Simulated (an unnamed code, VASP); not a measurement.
# Hf4O (O/Hf(0001)): VASP beside the unnamed code

Aim: how closely do two programs agree when they are given the same cell, functional and k mesh? Of the first pair: The structure shown is the start of the unnamed-code relaxation below; VASP solves that cell, so the two are compared at the walk's first step.

Calculated with the unnamed code; plane waves, with VASP 6.6.1 beside it; PBE.

## 1. Starting point

The cell holds 5 atoms: 4 Hf and 1 O. Cell: a = 3.200 Å, b = 3.200 Å, c = 27.208 Å, α = 90.0°, β = 90.0°, γ = 60.0°. Vacuum lies along c.

## 2. The unnamed code: relaxation, PBE

The unnamed code runs on its default PAW (the set named soft_2) files.

The two programs are compared at the cell with which this relaxation starts, whose forces are those of its first step.

input.yaml reads:

```yaml
crystal:
  lattice:
    - [3.2, 0.0, 0.0]
    - [1.6, 2.7712812921, 0.0]
    - [0.0, 0.0, 27.2080706252]
  atoms:
    - { symbol: Hf, position: [0.6666666667, 0.6666666667, 0.3307842046] }
    - { symbol: Hf, position: [0.0, 0.0, 0.4238154244] }
    - { symbol: Hf, position: [0.6666666667, 0.6666666667, 0.5208310629] }
    - { symbol: Hf, position: [0.0, 0.0, 0.6082833594] }
    - { symbol: O, position: [0.3333333333, 0.3333333333, 0.6692157954] }
kpoints:
  mp_grid: { grid: [12, 12, 1] }
hamiltonian:
  xc: pbe
scf:
  occupations: { method: fermi_dirac, width: 0.1 }
  convergence: { dr2_threshold: 1.0e-08 }
efield:
  axis: 3
  dipole_correction: true
  ramp_position: 0.97
  ramp_width: 0.06
relax:
  f_tol: 0.02
  max_steps: 60
  constraints: [{ sites: [0, 1] }]
output:
  write_potential: true
  write_density: true
  volumetric_format: npy
```

Started as:

```sh
$ dft run input.yaml --threads 4 --pin off --max-ram 16384MiB --backend cpu --events-out ev --progress --plain --runs-dir out
```

Numbers of over 12 decimals in the logs are rounded to 6 here.

What it wrote:

```text
Engine: dft, aarch64-unknown-linux-gnu
Pseudopotentials: kind: paw
Pseudopotential: Hf, paw, valence charge 26, recommended cutoff 420 eV (normal), Hf.paw
Pseudopotential: O, paw, valence charge 6, recommended cutoff 420 eV (normal), O.paw
Functional definition: PBE
  parameter kappa = 0.804
  parameter beta = 0.066725
  exchange = pbe_x(kappa = kappa, mu = beta*pi^2/3)
  correlation = pbe_c(beta = beta)
Crystal: 5 atoms, lattice volume = 241.284 Å³
Basis set: ecut = 420 eV, 4795 PW (Γ), exchange–correlation on 48×48×384 points (8 copies of the dense FFT grid, shifted against one another)
Bands: 66, of which v1, the nominal top of the filled ones, is band 55 counted from 1 (54 counted from 0)
Symmetry: 6 space group operations
Space group: P3m1 (ITA 156), of the structure as read, at distance tolerance 6.2e-5 Å
k-points: 19 of 144 (time reversal used)
Non-local potential: Hf, projectors of the file, l = 0: 3, l = 1: 2, l = 2: 2, l = 3: 3
Non-local potential: O, projectors of the file, l = 0: 2, l = 1: 2, l = 2: 1
PAW form: soft (Blöchl's): semilocal exchange-correlation on the pseudo side does not see the compensation charge
PAW one-centre angular grid: Hf, 590 points (default); XC on 64 Gauss nodes
PAW one-centre angular grid: O, 110 points (default); XC on 64 Gauss nodes
Initial density: superposition of atomic densities (neutral atoms: chi_scale 0, normalization atom), corrected by the library's trained network
Initial wavefunctions: pseudopotential atomic-orbital guess
Functional: x = pbe(κ = 0.804, μ = 0.219515), c = pbe(β = 0.066725)
SCF iter   1: F=—  HF=-63451.234149 eV  |F-HF|=—  |Δ(HF+E_count)|=         —  Δρ=1.04e-2  dr2=2.61e0  ethr=1.77e-3  p=-0.236 e·Å  D=-1.77e-1 V/Å  ΔV_dip=4.82 eV  dr2_dipole=3.17e-1  V_vac-E_F(+/−)=9.20/4.38 eV  ⟨swp⟩=6.6  Hψ=4887  notcnv=0  defer=5
efield: sawtooth ramp at fractional position 0.9700 (set: `efield.ramp_position`, or a place that a band, a saddle search or an elastic batch's reference lends), width 0.0600; the density the first Hamiltonian is built on has a dipole p = -0.236 e·Å; the dipole correction subtracts the counter field D = -1.77e-1 V/Å, which shifts the + side's vacuum level by +4.82 eV against the − side's; the planar-averaged density in the ramp window peaks in size at 2.5e-5 e/Å³
preconditioner: auto → LDOS  [metal: Δε(μ)=0.018 eV  Ē_g=16.692 eV  σ=0.100 eV  W_gap=0.05  n_scr=62 (ndim 8)  ℏωp=24.1 eV  f_vac=0.556  D(μ)=6.56/eV (n_scr^D=18)  β→1.0]
SCF iter   2: F=—  HF=-63451.183327 eV  |F-HF|=—  |Δ(HF+E_count)|=   5.08e-2  Δρ=2.93e-3  dr2=1.13e-1  ethr=1.77e-3  p=-0.231 e·Å  D=-1.73e-1 V/Å  ΔV_dip=4.71 eV  dr2_dipole=5.20e-2  V_vac-E_F(+/−)=9.05/4.34 eV  ⟨swp⟩=2.0  Hψ=1590  notcnv=0  defer=11
SCF iter   3: F=—  HF=-63451.183191 eV  |F-HF|=—  |Δ(HF+E_count)|=   1.37e-4  Δρ=1.53e-3  dr2=3.37e-2  ethr=1.02e-4  p=-0.225 e·Å  D=-1.69e-1 V/Å  ΔV_dip=4.60 eV  dr2_dipole=6.03e-5  V_vac-E_F(+/−)=8.97/4.38 eV  ⟨swp⟩=2.0  Hψ=2182  notcnv=0  defer=11
SCF iter   4: F=—  HF=-63451.181890 eV  |F-HF|=—  |Δ(HF+E_count)|=   1.30e-3  Δρ=5.02e-4  dr2=1.66e-3  ethr=3.06e-5  p=-0.225 e·Å  D=-1.68e-1 V/Å  ΔV_dip=4.58 eV  dr2_dipole=4.20e-5  V_vac-E_F(+/−)=8.95/4.37 eV  ⟨swp⟩=2.0  Hψ=2159  notcnv=0  defer=11
SCF iter   5: F=—  HF=-63451.181787 eV  |F-HF|=—  |Δ(HF+E_count)|=   1.03e-4  Δρ=1.99e-4  dr2=3.05e-4  ethr=1.51e-6  p=-0.224 e·Å  D=-1.68e-1 V/Å  ΔV_dip=4.57 eV  dr2_dipole=2.24e-6  V_vac-E_F(+/−)=8.94/4.37 eV  ⟨swp⟩=2.8  Hψ=2101  notcnv=0  defer=11
SCF iter   6: F=—  HF=-63451.181815 eV  |F-HF|=—  |Δ(HF+E_count)|=   2.75e-5  Δρ=7.39e-5  dr2=1.95e-5  ethr=2.77e-7  p=-0.223 e·Å  D=-1.68e-1 V/Å  ΔV_dip=4.56 eV  dr2_dipole=5.57e-7  V_vac-E_F(+/−)=8.93/4.37 eV  ⟨swp⟩=2.0  Hψ=1869  notcnv=0  defer=11
SCF iter   7: F=—  HF=-63451.181826 eV  |F-HF|=—  |Δ(HF+E_count)|=   1.17e-5  Δρ=3.11e-5  dr2=9.96e-6  ethr=1.77e-8  p=-0.223 e·Å  D=-1.67e-1 V/Å  ΔV_dip=4.56 eV  dr2_dipole=2.62e-6  V_vac-E_F(+/−)=8.93/4.37 eV  ⟨swp⟩=3.1  Hψ=2581  notcnv=0  defer=11
SCF iter   8: F=—  HF=-63451.181817 eV  |F-HF|=—  |Δ(HF+E_count)|=   9.88e-6  Δρ=1.15e-5  dr2=5.35e-7  ethr=9.05e-9  p=-0.223 e·Å  D=-1.67e-1 V/Å  ΔV_dip=4.55 eV  dr2_dipole=5.40e-9  V_vac-E_F(+/−)=8.93/4.37 eV  ⟨swp⟩=1.4  Hψ=1308  notcnv=0  defer=11
SCF iter   9: F=—  HF=-63451.181817 eV  |F-HF|=—  |Δ(HF+E_count)|=   6.32e-7  Δρ=3.71e-6  dr2=3.26e-8  ethr=4.86e-10  p=-0.223 e·Å  D=-1.67e-1 V/Å  ΔV_dip=4.55 eV  dr2_dipole=8.11e-10  V_vac-E_F(+/−)=8.93/4.37 eV  ⟨swp⟩=2.1  Hψ=1986  notcnv=0  defer=10
SCF iter  10: F=—  HF=-63451.181817 eV  |F-HF|=—  |Δ(HF+E_count)|=   1.42e-7  Δρ=1.61e-6  dr2=2.41e-8  ethr=9.09e-12  p=-0.223 e·Å  D=-1.67e-1 V/Å  ΔV_dip=4.55 eV  dr2_dipole=2.86e-9  V_vac-E_F(+/−)=8.93/4.37 eV  ⟨swp⟩=12.2  Hψ=11691  notcnv=0
[...]
preconditioner: auto → LDOS  [metal: Δε(μ)=0.008 eV  Ē_g=17.094 eV  σ=0.100 eV  W_gap=0.02  n_scr=62 (ndim 8)  ℏωp=24.1 eV  f_vac=0.568  D(μ)=6.41/eV (n_scr^D=18)  β→1.0]
SCF iter   2: F=—  HF=-63453.962715 eV  |F-HF|=—  |Δ(HF+E_count)|=   1.49e-4  Δρ=2.09e-4  dr2=4.39e-4  ethr=3.61e-6  p=0.001 e·Å  D=4.83e-4 V/Å  ΔV_dip=-0.01 eV  dr2_dipole=1.15e-4  V_vac-E_F(+/−)=4.40/4.41 eV  ⟨swp⟩=1.9  Hψ=1519  notcnv=0  defer=9
SCF iter   3: F=—  HF=-63453.962716 eV  |F-HF|=—  |Δ(HF+E_count)|=   1.30e-6  Δρ=1.28e-4  dr2=7.52e-5  ethr=3.99e-7  p=0.000 e·Å  D=3.00e-4 V/Å  ΔV_dip=-0.01 eV  dr2_dipole=4.95e-6  V_vac-E_F(+/−)=4.40/4.41 eV  ⟨swp⟩=2.0  Hψ=2115  notcnv=0  defer=9
SCF iter   4: F=—  HF=-63453.962693 eV  |F-HF|=—  |Δ(HF+E_count)|=   2.31e-5  Δρ=4.09e-5  dr2=1.44e-5  ethr=6.83e-8  p=0.000 e·Å  D=3.16e-4 V/Å  ΔV_dip=-0.01 eV  dr2_dipole=2.21e-6  V_vac-E_F(+/−)=4.40/4.41 eV  ⟨swp⟩=2.0  Hψ=2218  notcnv=0  defer=9
SCF iter   5: F=—  HF=-63453.962682 eV  |F-HF|=—  |Δ(HF+E_count)|=   1.05e-5  Δρ=1.33e-5  dr2=4.81e-7  ethr=1.31e-8  p=0.000 e·Å  D=3.39e-4 V/Å  ΔV_dip=-0.01 eV  dr2_dipole=9.62e-8  V_vac-E_F(+/−)=4.40/4.41 eV  ⟨swp⟩=2.0  Hψ=2043  notcnv=0  defer=9
SCF iter   6: F=—  HF=-63453.962665 eV  |F-HF|=—  |Δ(HF+E_count)|=   1.77e-5  Δρ=5.54e-6  dr2=1.31e-7  ethr=4.38e-10  p=0.000 e·Å  D=3.51e-4 V/Å  ΔV_dip=-0.01 eV  dr2_dipole=7.49e-9  V_vac-E_F(+/−)=4.40/4.41 eV  ⟨swp⟩=2.0  Hψ=2138  notcnv=0  defer=9
SCF iter   7: F=-63453.962665 eV  HF=-63453.962665 eV  |F-HF|=5.76e-8  |Δ(HF+E_count)|=   1.40e-7  Δρ=1.93e-6  dr2=9.39e-9  ethr=9.09e-12  p=0.000 e·Å  D=3.56e-4 V/Å  ΔV_dip=-0.01 eV  dr2_dipole=1.39e-9  V_vac-E_F(+/−)=4.40/4.41 eV  ⟨swp⟩=8.6  Hψ=10736  notcnv=0
SCF 6 converged in 7 iterations: F = -63453.962665 eV  dr2 = 9.39e-9
relax step   6: F+E_penalty+E_count = -63453.96266481 eV  Δ(F+E_penalty+E_count) = -1.027e-4 eV  max|allowed force component| = 2.325e-3 eV/Å  Δτ_max = 0.0078 Å  (7 SCF iters, accepted)
NSCF: frozen V_eff on 19 k-points
the band table was solved once a step of the walk had ended and its energy, with any forces and stress, was formed, with the checks that follow a solve (5638 applications of the Hamiltonian). They found nothing against the state; the energy, forces and stress were not computed again (output.eigenvalues in the input reference)
WARN: The output density's exchange-correlation potential varies sharply where the density is thin. Do not read a vacuum level from v_tot or v_xc, or from such a field of the output density. On a cell that repeats whose density bears no net charge and no dipole along the vacuum's axis use v_es (v_loc + v_h of the components); under efield.dipole_correction with no amplitude use v_es + v_field, which holds any externa [...]
SCF converged after 7 iterations
Free energy (F): -63453.962665 eV
Harris-Foulkes:  -63453.962665 eV  (|F-HF|=5.76e-8)
Internal energy: -63453.760760 eV  (E = F + TS)
E sigma→0 (E₀):  -63453.861713 eV
Entropy (-TS):   -0.201905 eV (-40.381 meV/atom)
Fermi energy:    5.038324 eV
Dipole field:    D = 0.000310 V/Å  (p = 0.000413 e·Å, saw-weighted, corrected)
Work function:   Φ+ = 4.4018 eV   Φ− = 4.4102 eV
Levels:          The Fermi level and band energies are counted from a zero that moves with the ramp; work functions are not
--- Per-component energies (eV) ---
  E_band       = -1441.643908
  E_kinetic    = 1867.577496
  E_local      = -231704.479573  (includes V_loc(G=0)·N_el)
  E_nonlocal   = -4929.009683
  E_hartree    = 114412.952941
  E_xc         = -1272.066853
  E_vxc        = -1156.037174  (∫ρ·V_xc dr)
  E_paw        = -27868.500033  (= ΣΔE_a)
  E_vpaw       = 5654.387169  (= ΣTr[D̂ρ^β])
  E_aug_tail   = 0.002444  (compensation charges beyond the density's cutoff)
  E_efield     = 0.000000  (sawtooth field / dipole correction)
  E_vefield    = 0.016892  (∫n·V_field dr)
  E_ewald      = 86039.762501
  E_smearing   = -0.201905  (= −TS)
  E_closure    = 0.000000  (closes the sum)
  Σ components = -63453.962665   (vs F -63453.962665, Δ=0.00e0)
--- Forces (eV/Å), atoms counted from 1 ---
  atom   1  Hf     0.00000000     0.00000000     0.56555286
  atom   2  Hf    -0.00000000    -0.00000000    -0.56517671
  atom   3  Hf    -0.00000000     0.00000000    -0.00035797
  atom   4  Hf     0.00000000     0.00000000     0.00228503
  atom   5  O     -0.00000000    -0.00000000    -0.00232542
  max |Σ_I F_I| component: 2.22e-5 eV/Å
--- Band table (eV; the first three rows and the last of 19) ---
  k-point 0: bands = [... 51 lower, 3.4864, 5.0378, 5.4924, 6.0011, 6.2586, 6.2586, 6.3888, 6.3888, ... 7 higher]
  k-point 1: bands = [... 51 lower, 3.6166, 5.0273, 5.2845, 5.8524, 6.1123, 6.2264, 6.4318, 6.5422, ... 7 higher]
  k-point 2: bands = [... 51 lower, 3.8138, 4.7851, 4.9650, 5.3536, 5.7089, 6.0363, 6.3406, 6.8392, ... 7 higher]
  k-point 18: bands = [... 51 lower, 3.7191, 4.0294, 4.1733, 4.4729, 4.8132, 5.0702, 5.2310, 5.5122, ... 7 higher]
--- Relaxed structure (6 steps of the walk, 6 accepted, 0 SCFs on fresh bases) ---
  F+E_penalty+E_count = -63453.96266481 eV   max|allowed force component| = 2.325e-3 eV/Å
  atoms:
    - { symbol: Hf, position: [0.666667, 0.666667, 0.3307842046] }
    - { symbol: Hf, position: [-1.8503717077624465e-17, -1.8503717077624468e-17, 0.4238154244] }
    - { symbol: Hf, position: [0.666667, 0.666667, 0.518258] }
    - { symbol: Hf, position: [-1.1880756598679384e-17, -1.5854532886046425e-17, 0.615575] }
    - { symbol: O, position: [0.333333, 0.333333, 0.649619] }
```

It took 39 s on 4 threads of Arm Neoverse V2, shared host; peak memory 0.75 GiB.

## 3. VASP: single point, PBE, start cell, pair 1

The same cell, functional, mesh and smearing now go to VASP, with its own data sets.

Lines of VASP's logs that name or quote its potential files are left out.

INCAR reads:

```
SYSTEM = Hf4O
PREC = Accurate
ENCUT = 520
EDIFF = 1E-06
NELM = 120
ISMEAR = -1
SIGMA = 0.1
LREAL = .FALSE.
ALGO = Normal
GGA = PE
NBANDS = 29
LASPH = .TRUE.
LORBIT = 11
LWAVE = .FALSE.
LCHARG = .FALSE.
ISIF = 2
LDIPOL = .TRUE.
IDIPOL = 3
DIPOL = 0.5 0.5 0.513
LVHAR = .TRUE.
GGA_COMPAT = .FALSE.
NELMDL = -8
KPAR = 4
```

POSCAR reads:

```
Hf4O
1.0
    3.2000000000      0.0000000000      0.0000000000
    1.6000000000      2.7712812921      0.0000000000
    0.0000000000      0.0000000000     27.2080706252
Hf O
4 1
Direct
    0.6666667443      0.6666665112      0.3307842046
    0.0000000777      0.9999998446      0.4238154244
    0.6666667443      0.6666665112      0.5208310503
    0.0000000777      0.9999998446      0.6082833740
    0.3333334110      0.3333331779      0.6692158092
```

KPOINTS reads:

```
Automatic mesh
0
Gamma
12 12 1
0 0 0
```

The projector-augmented-wave data sets are Hf_pv and O (PBE family, release 64).

Started as:

```sh
$ mpirun -np 4 vasp_std
```

What it wrote:

```text
[banner, memory and clock lines left out]
running    4 mpi-ranks, on    1 nodes
 distrk:  each k-point on    1 cores,    4 groups
 distr:  one band on    1 cores,    1 groups

 POSCAR found type information on POSCAR HfO
 POSCAR found :  2 types and       5 ions
 LDA part: xc-table for (Slater+PW92), standard interpolation
 POSCAR, INCAR and KPOINTS ok, starting setup
 FFT: planning ... GRIDC
 FFT: planning ... GRID_SOFT
 FFT: planning ... GRID
 WAVECAR not read
 entering main loop
       N       E                     dE             d eps       ncg     rms          rms(c)
DAV:   1     0.199601436284E+03    0.19960E+03   -0.25267E+04  1478   0.134E+03
DAV:   2    -0.322079015819E+02   -0.23181E+03   -0.22474E+03  1373   0.300E+02
DAV:   3    -0.501926236353E+02   -0.17985E+02   -0.17361E+02  1323   0.625E+01
DAV:   4    -0.511115104402E+02   -0.91889E+00   -0.90499E+00  1605   0.131E+01
DAV:   5    -0.511316623102E+02   -0.20152E-01   -0.20100E-01  1488   0.175E+00
DAV:   6    -0.511325002905E+02   -0.83798E-03   -0.83644E-03  1634   0.320E-01
DAV:   7    -0.511325207003E+02   -0.20410E-04   -0.20352E-04  1512   0.491E-02
DAV:   8    -0.511325217464E+02   -0.10462E-05   -0.10424E-05  1426   0.983E-03    0.892E+01
DAV:   9    -0.141033730175E+03   -0.89901E+02   -0.55281E+02  1716   0.719E+01    0.109E+02
DAV:  10    -0.150914785193E+03   -0.98811E+01   -0.33424E+03  1689   0.683E+01    0.740E+01
DAV:  11    -0.599172475652E+02    0.90998E+02   -0.76207E+02  1571   0.733E+01    0.509E+01
DAV:  12    -0.526027607778E+02    0.73145E+01   -0.10585E+02  1412   0.323E+01    0.360E+01
DAV:  13    -0.501831997997E+02    0.24196E+01   -0.13211E+01  1492   0.138E+01    0.305E+01
DAV:  14    -0.510443049120E+02   -0.86111E+00   -0.14503E+00  1573   0.524E+00    0.301E+01
[...]
DAV:  65    -0.454858824684E+02   -0.53735E-05   -0.29297E-06   951   0.745E-03    0.253E-02
DAV:  66    -0.454858844017E+02   -0.19333E-05   -0.18904E-06   839   0.583E-03    0.157E-02
DAV:  67    -0.454858879480E+02   -0.35463E-05   -0.27423E-06   933   0.604E-03    0.114E-02
DAV:  68    -0.454858903986E+02   -0.24506E-05   -0.61528E-07   692   0.389E-03    0.615E-03
DAV:  69    -0.454858933593E+02   -0.29606E-05   -0.19439E-07   664   0.212E-03    0.765E-03
DAV:  70    -0.454858953975E+02   -0.20382E-05   -0.15914E-07   654   0.143E-03    0.489E-03
DAV:  71    -0.454858971059E+02   -0.17084E-05   -0.10760E-07   654   0.147E-03    0.290E-03
DAV:  72    -0.454858980009E+02   -0.89503E-06   -0.83558E-08   621   0.105E-03
   1 F= -.45485898E+02 E0= -.45387246E+02  d E =-.197304E+00
```

From OUTCAR (step 3):

```text
ion  position               nearest neighbor table
   1  0.667  0.667  0.331-   2 3.13   2 3.13   2 3.13
   2  0.000  1.000  0.424-   1 3.13   1 3.13   1 3.13   3 3.22   3 3.22   3 3.22
   3  0.667  0.667  0.521-   4 3.01   4 3.01   4 3.01   2 3.22   2 3.22   2 3.22
   4  0.000  1.000  0.608-   5 2.48   5 2.48   5 2.48   3 3.01   3 3.01   3 3.01
   5  0.333  0.333  0.669-   4 2.48   4 2.48   4 2.48

  LATTYP: Found a hexagonal cell.
 ALAT       =     3.2000000000
 C/A-ratio  =     8.5025220704

 Subroutine GETGRP returns: Found  6 space group operations
 (whereof  6 operations were pure point group operations)

The static configuration has the point symmetry C_3v.

 Found     19 irreducible k-points:

   k-points           NKPTS =     19   k-points in BZ     NKDIM =     19   number of bands    NBANDS=     29

   dimension x,y,z NGX =    24 NGY =   24 NGZ =  210
   dimension x,y,z NGXF=    48 NGYF=   48 NGZF=  420

   ENCUT  =  520.0 eV  38.22 Ry    6.18 a.u.   5.95  5.95 50.59*2*pi/ulx,y,z

   NELECT =      46.0000    total number of electrons

 k-points in reciprocal lattice and weights: Automatic mesh
   0.00000000  0.00000000  0.00000000       0.007
   0.08333333 -0.00000000  0.00000000       0.042
   0.16666667 -0.00000000  0.00000000       0.042
   0.25000000  0.00000000  0.00000000       0.042
   0.33333333 -0.00000000  0.00000000       0.042
   0.41666667  0.00000000  0.00000000       0.042
   0.50000000  0.00000000  0.00000000       0.021
   0.16666667  0.08333333  0.00000000       0.042
   0.25000000  0.08333333  0.00000000       0.083
[...]
-0.41666667  0.25000000  0.00000000       0.083
  -0.33333333  0.33333333  0.00000000       0.014

 dipolmoment           0.000000      0.000000      0.224050 electrons x Angstroem

 average (electrostatic) potential at core
       1 -44.9473       2 -44.5792       3 -44.2003       4 -44.4768       5 -76.1752

 E-fermi :  -2.2579

 k-point     1 :       0.0000    0.0000    0.0000
  band No.  band energies     occupation
    ...
     17      -5.9130      2.00000
     18      -2.8335      1.99369
     19      -2.8335      1.99369
     20      -2.6427      1.95824
     21      -2.3627      1.48071
     22      -1.9581      0.09501
     23      -1.4655      0.00072
     24      -1.0524      0.00001
     25      -1.0524      0.00001
     26      -0.9548      0.00000
    ...

 k-point     2 :       0.0833   -0.0000    0.0000
  band No.  band energies     occupation
    ...
     17      -5.7182      2.00000
     18      -3.1504      1.99973
     19      -2.8253      1.99315
     20      -2.5416      1.88925
     21      -2.4025      1.61852
     22      -2.1195      0.40065
     23      -1.5458      0.00161
     24      -1.3049      0.00015
     25      -1.1534      0.00003
     26      -0.8856      0.00000
    ...

 k-point     3 :       0.1667   -0.0000    0.0000
  band No.  band energies     occupation
    ...
     18      -3.5996      2.00000
     19      -2.8272      1.99328
     20      -2.7779      1.98903
     21      -2.6264      1.95100
     22      -2.3948      1.59441
     23      -1.9705      0.10691
     24      -1.7035      0.00779
     25      -1.4189      0.00045
     26      -1.0560      0.00001
     27      -0.4843      0.00000
    ...

  Total       -2.2355851     -2.2355851     -9.8577746     -0.0000000     -0.0000000      0.0000000
  in kB      -14.8447692    -14.8447692    -65.4577589     -0.0000000     -0.0000000      0.0000000
  external PRESSURE =     -31.7157658 kB  Pullay stress =       0.0000000 kB

  energy-cutoff  :      520.00
  volume of cell :      241.28
      direct lattice vectors                 reciprocal lattice vectors
     3.200000000  0.000000000  0.000000000     0.312500000 -0.180421959  0.000000000
     1.600000000  2.771281292  0.000000000     0.000000000  0.360843918  0.000000000
     0.000000000  0.000000000 27.208070625     0.000000000  0.000000000  0.036753801

 POSITION                                       TOTAL-FORCE (eV/Angst)
 -----------------------------------------------------------------------------------
      3.20000      1.84752      9.00000         0.000000      0.000000      0.737223
      1.60000      2.77128     11.53120         0.000000      0.000000     -0.691556
      3.20000      1.84752     14.17081         0.000000     -0.000000     -0.855975
      1.60000      2.77128     16.55022         0.000000     -0.000000      6.710106
      1.60000      0.92376     18.20807        -0.000000     -0.000000     -5.899798
 -----------------------------------------------------------------------------------
    total drift:                                0.000000      0.001007      0.000475

  FREE ENERGIE OF THE ION-ELECTRON SYSTEM (eV)
  ---------------------------------------------------
  free  energy   TOTEN  =       -45.4858980009 eV

  energy  without entropy=      -45.2885935684  energy(sigma->0) =      -45.38724578

 vacuum level on the upper side and lower side of the slab         6.690         2.117

 total charge
# of ion       s       p       d       tot
------------------------------------------
    1        0.408   6.263   1.485   8.156
    2        0.388   6.374   1.514   8.276
    3        0.398   6.415   1.568   8.381
    4        0.349   6.401   1.404   8.154
    5        1.596   3.164   0.000   4.759
--------------------------------------------------
tot          3.138  28.616   5.971  37.726

[... 3 further parts left out ...]
```

Harder data sets than Hf_pv exist (the GW ones), and pressures, volumes and forces can shift noticeably with them.

## 4. Side by side

Known differences besides the potentials themselves: the data sets hold 110 valence electrons in the unnamed code (on its default PAW (the set named soft_2) files) and 46 in VASP; the cutoff is 420 eV in the unnamed code and 520 eV in VASP. Total energies have different zeros and are not compared.

Forces (eV/Å; atoms numbered as in POSCAR):

```
atom       unnamed x, y, z          VASP x, y, z
 Hf1   0.000, 0.000, 0.699   0.000, 0.000, 0.737
 Hf2  0.000, 0.000, -0.670  0.000, 0.000, -0.692
 Hf3  0.000, 0.000, -0.880  0.000, 0.000, -0.856
 Hf4   0.000, 0.000, 6.709   0.000, 0.000, 6.710
  O5  0.000, 0.000, -5.857  0.000, 0.000, -5.900
```

The forces differ by 17 meV/Å r.m.s., which is 0.7 % of the r.m.s. force of 2.332 eV/Å (both taken over all components). Where the cell holds vacuum, a pressure given here is an average over it and none of the material.

(Continued in part 2 of 2.)

[Lines on the potential files, build, host, timing and source positions are cut from VASP's logs without a mark.]

[Logs are printed without paths, hosts, clocks, repeated set-up lines and the standing remarks that a program may print on its own settings, such as how far it seeks lower states.]

[Hosts, paths, dates, database ids (printed as entryN), source tags and the programs' standing remarks are cut or masked in the printed files.]

[VASP runs that did not converge can be left out without a line of their own.]
